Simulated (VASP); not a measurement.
These are PBEsol GGA, VASP's PBE PAW potentials (set 64) (plane waves; VASP) values and carry that method's errors.

Gaps are without spin-orbit coupling.

Task: Order these relaxed crystals by band gap, smallest first: TlBr, Pm-3m (221); ZnCl2, I-42d (122); AlN, F-43m (216); InSe, P-6m2 (187).

Result: InSe, P-6m2 (187) (0.32 eV), TlBr, Pm-3m (221) (1.58 eV), AlN, F-43m (216) (3.18 eV), ZnCl2, I-42d (122) (4.04 eV)
